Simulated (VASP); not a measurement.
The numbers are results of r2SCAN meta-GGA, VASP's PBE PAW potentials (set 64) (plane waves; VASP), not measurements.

VASP ran on this input.

### POSCAR
```
NaYS2
1.0
  1.9702679286   1.1375349418   6.5592282257
 -1.9702679286   1.1375349418   6.5592282257
  0.0000000000  -2.2750698836   6.5592282257
Na Y S
1 1 2
Cartesian
  0.0000000000   0.0000000000   0.0000000000
  0.0000000000   0.0000000000   9.8388423386
 -0.0000000000  -0.0000000000   4.7741241504
 -0.0000000000  -0.0000000000  14.9035605267
```

INCAR:
```
# general
SYSTEM   =  NaYS2
PREC     =  Accurate
ENCUT    =  400
LREAL    =  .FALSE.
LASPH    =  .TRUE.   # aspherical one-centre terms

# electronic loop
EDIFF    =  1E-6   # SCF stop (eV)
NELM     =  100
ALGO     =  Normal   # blocked Davidson
LMAXMIX  =  4   # l cut-off of mixed one-centre charges
LMIXTAU  =  .TRUE.

# smearing
ISMEAR   =  0   # Gaussian
SIGMA    =  0.05   # width (eV)

# functional
METAGGA  =  R2SCAN

# ions
IBRION   =  2
NSW      =  60   # most ionic steps
ISIF     =  3   # ions, shape and volume
EDIFFG   =  -0.02   # ionic stop

# output
LWAVE    =  .FALSE.
LCHARG   =  .FALSE.
```

KPOINTS:
```
Automatic mesh
0
Gamma
6 6 6
0 0 0
```

POTCAR, in this order: Na_pv Y_sv S (PBE.64 set). Program: vasp_std.

Output of the run:

File OSZICAR:
```
       N       E                     dE             d eps       ncg     rms          rms(c)
DAV:   1     0.160762029000E+03    0.16076E+03   -0.13279E+04  1320   0.131E+03
DAV:   2    -0.373564900060E+02   -0.19812E+03   -0.18972E+03  1429   0.333E+02
DAV:   3    -0.546342268333E+02   -0.17278E+02   -0.16903E+02  2014   0.875E+01
DAV:   4    -0.556049484708E+02   -0.97072E+00   -0.96781E+00  1808   0.160E+01
DAV:   5    -0.556404597579E+02   -0.35511E-01   -0.35486E-01  1884   0.261E+00    0.314E+01
DAV:   6    -0.507946069460E+02    0.48459E+01   -0.48405E+00  1556   0.145E+01    0.226E+01
DAV:   7    -0.460331282315E+02    0.47615E+01   -0.22480E+00  1396   0.121E+01    0.445E+00
DAV:   8    -0.495382450223E+02   -0.35051E+01   -0.22270E+00  1324   0.108E+01    0.655E+00
DAV:   9    -0.492304001804E+02    0.30784E+00   -0.50634E-01  1570   0.707E+00    0.207E+00
DAV:  10    -0.484341587662E+02    0.79624E+00   -0.46644E-01  1270   0.503E+00    0.764E-01
DAV:  11    -0.484470346481E+02   -0.12876E-01   -0.12114E-02  1877   0.806E-01    0.414E-01
DAV:  12    -0.484603817800E+02   -0.13347E-01   -0.84251E-03  1300   0.103E+00    0.422E-01
DAV:  13    -0.484532026463E+02    0.71791E-02   -0.92648E-03  1276   0.846E-01    0.986E-01
DAV:  14    -0.484625644522E+02   -0.93618E-02   -0.76012E-03  1363   0.677E-01    0.698E-01
DAV:  15    -0.484676201614E+02   -0.50557E-02   -0.23697E-03  1323   0.468E-01    0.450E-01
DAV:  16    -0.484687205880E+02   -0.11004E-02   -0.10339E-03  1569   0.270E-01    0.225E-01
DAV:  17    -0.484687348133E+02   -0.14225E-04   -0.23288E-04  1758   0.109E-01    0.248E-01
DAV:  18    -0.484686048260E+02    0.12999E-03   -0.97721E-05  1348   0.774E-02    0.188E-01
DAV:  19    -0.484687048908E+02   -0.10006E-03   -0.69034E-05  1483   0.686E-02    0.857E-02
DAV:  20    -0.484687355885E+02   -0.30698E-04   -0.28650E-05  1288   0.531E-02    0.502E-02
DAV:  21    -0.484687346192E+02    0.96928E-06   -0.16373E-06  1034   0.117E-02
   1 F= -.48468735E+02 E0= -.48468735E+02  d E =-.484687E+02
       N       E                     dE             d eps       ncg     rms          rms(c)
DAV:   1    -0.486033856724E+02   -0.13465E+00   -0.41982E+00  1280   0.212E+01    0.386E+00
DAV:   2    -0.485164656858E+02    0.86920E-01   -0.38448E-01  1725   0.443E+00    0.161E+00
DAV:   3    -0.484769124629E+02    0.39553E-01   -0.88026E-02  1716   0.218E+00    0.750E-01
DAV:   4    -0.484760737583E+02    0.83870E-03   -0.41545E-02  1888   0.120E+00    0.112E+00
DAV:   5    -0.484650114266E+02    0.11062E-01   -0.18726E-02  1558   0.973E-01    0.438E-01
DAV:   6    -0.484767486621E+02   -0.11737E-01   -0.55925E-03  1383   0.662E-01    0.217E-01
DAV:   7    -0.484767205419E+02    0.28120E-04   -0.68656E-04  1324   0.248E-01    0.345E-01
DAV:   8    -0.484780286804E+02   -0.13081E-02   -0.18535E-03  1303   0.325E-01    0.154E-02
DAV:   9    -0.484780528400E+02   -0.24160E-04   -0.13917E-04  1442   0.115E-01    0.209E-02
DAV:  10    -0.484780420277E+02    0.10812E-04   -0.17089E-05  1530   0.421E-02    0.150E-02
DAV:  11    -0.484780538414E+02   -0.11814E-04   -0.14206E-05  1932   0.334E-02    0.483E-03
DAV:  12    -0.484780407233E+02    0.13118E-04   -0.95403E-06  1783   0.310E-02    0.787E-03
DAV:  13    -0.484780409156E+02   -0.19227E-06   -0.74330E-07   917   0.516E-03
   2 F= -.48478041E+02 E0= -.48478041E+02  d E =-.930630E-02
       N       E                     dE             d eps       ncg     rms          rms(c)
DAV:   1    -0.484952662726E+02   -0.17226E-01   -0.46116E-01  1252   0.684E+00    0.127E+00
DAV:   2    -0.484848891142E+02    0.10377E-01   -0.40980E-02  1568   0.147E+00    0.518E-01
DAV:   3    -0.484808947894E+02    0.39943E-02   -0.90679E-03  1669   0.730E-01    0.260E-01
DAV:   4    -0.484808094762E+02    0.85313E-04   -0.39015E-03  1964   0.355E-01    0.358E-01
DAV:   5    -0.484800133555E+02    0.79612E-03   -0.18235E-03  1512   0.289E-01    0.147E-01
DAV:   6    -0.484809403642E+02   -0.92701E-03   -0.57449E-04  1344   0.208E-01    0.749E-02
DAV:   7    -0.484808777431E+02    0.62621E-04   -0.93811E-05  1341   0.912E-02    0.107E-01
DAV:   8    -0.484810087531E+02   -0.13101E-03   -0.15622E-04  1542   0.890E-02    0.101E-02
DAV:   9    -0.484810193445E+02   -0.10591E-04   -0.62094E-06  1358   0.230E-02    0.871E-03
DAV:  10    -0.484810196137E+02   -0.26920E-06   -0.30719E-06  1138   0.196E-02
   3 F= -.48481020E+02 E0= -.48481020E+02  d E =-.122850E-01
```

OUTCAR:
```
------------------------ aborting loop because EDIFF is reached ----------------------------------------
  FORCE on cell =-STRESS in cart. coord.  units (eV):
  Direction    XX          YY          ZZ          XY          YZ          ZX
  --------------------------------------------------------------------------------------
  Total        0.0029433      0.0029433      0.0209165      0.0000000     -0.0000000      0.0000000
  in kB        0.0522682      0.0522682      0.3714390      0.0000000     -0.0000000      0.0000000
  external PRESSURE =       0.1586585 kB  Pullay stress =       0.0000000 kB
  volume of cell :       90.22
      direct lattice vectors                 reciprocal lattice vectors
     1.985782792  1.146492458  6.604786302     0.251789874  0.145370923  0.050468451
    -1.985782792  1.146492458  6.604786302    -0.251789874  0.145370923  0.050468451
     0.000000000 -2.292984916  6.604786302     0.000000000 -0.290741846  0.050468451
 POSITION                                       TOTAL-FORCE (eV/Angst)
 -----------------------------------------------------------------------------------
      0.00000     -0.00000      0.00000         0.000000      0.000000     -0.000000
      0.00000      0.00000      9.90718        -0.000000     -0.000000      0.000000
      0.00000      0.00000      4.81473         0.000000      0.000000      0.010986
      0.00000      0.00000     14.99963         0.000000     -0.000000     -0.010986
 -----------------------------------------------------------------------------------
    total drift:                                0.000000      0.000000      0.000000
  FREE ENERGIE OF THE ION-ELECTRON SYSTEM (eV)
  ---------------------------------------------------
  free  energy   TOTEN  =       -48.4810196137 eV

  energy  without entropy=      -48.4810196137  energy(sigma->0) =      -48.48101961

 reached required accuracy - stopping structural energy minimisation
```
(Selected blocks of OUTCAR.)

File CONTCAR:
```
NaYS2
   1.00000000000000
     1.9857827922454814    1.1464924577665847    6.6047863021598054
    -1.9857827922454814    1.1464924577665847    6.6047863021598054
     0.0000000000000000   -2.2929849155331694    6.6047863021598054
  Na              Y               S
     1     1     2
Direct
     0.0000000000000000    0.0000000000000000    0.0000000000000000
     0.5000000000000000    0.5000000000000000    0.5000000000000000
     0.2429918503897112    0.2429918503897112    0.2429918503897112
     0.7570081496102887    0.7570081496102887    0.7570081496102887
```

### OUTCAR
```
 val. band max:        1.9494859720   @ k =   0.0000   0.0000   0.0000

 cond. band min:       4.6593833795   @ k =   0.5000   0.5000  -0.0000


 Fermi energy:         2.1628372249

 k-point     1 :       0.0000    0.0000    0.0000
  band No.  band energies     occupation
      1     -40.7597      2.00000
      2     -21.1318      2.00000
      3     -21.1199      2.00000
      4     -21.1199      2.00000
      5     -20.1712      2.00000
      6     -20.0089      2.00000
      7     -20.0089      2.00000
      8     -10.0273      2.00000
      9      -9.0742      2.00000
     10      -1.3161      2.00000
     11       0.3520      2.00000
     12       0.3520      2.00000
     13       1.8396      2.00000
     14       1.9495      2.00000
     15       1.9495      2.00000
     16       5.9285      0.00000
     17       5.9285      0.00000
     18       6.4066      0.00000
     19       6.9134      0.00000

 k-point     2 :       0.1667    0.0000    0.0000
  band No.  band energies     occupation
      1     -40.7562      2.00000
      2     -21.1302      2.00000
      3     -21.1243      2.00000
      4     -21.1209      2.00000
      5     -20.1558      2.00000
      6     -20.0705      2.00000
      7     -20.0211      2.00000
      8      -9.8271      2.00000
      9      -9.1184      2.00000
     10      -1.0098      2.00000
     11       0.0342      2.00000
     12       0.4145      2.00000
     13       0.9651      2.00000
     14       1.6639      2.00000
     15       1.8310      2.00000
     16       5.7288      0.00000
     17       6.4554      0.00000
     18       6.6353      0.00000
     19       7.4743      0.00000

 k-point     3 :       0.3333    0.0000    0.0000
  band No.  band energies     occupation
      1     -40.7491      2.00000
      2     -21.1328      2.00000
      3     -21.1272      2.00000
      4     -21.1229      2.00000
      5     -20.1924      2.00000
      6     -20.1223      2.00000
      7     -20.0452      2.00000
...
```

Energy and stress use the plane-wave basis of the starting cell.

The structure comes from a computed database's NaYS2 entry (R-3m); how it stands against other phases isn't given here. This run relaxes it. Symmetry was kept, so distortions that lower it aren't found. The start is the result of an earlier pass.
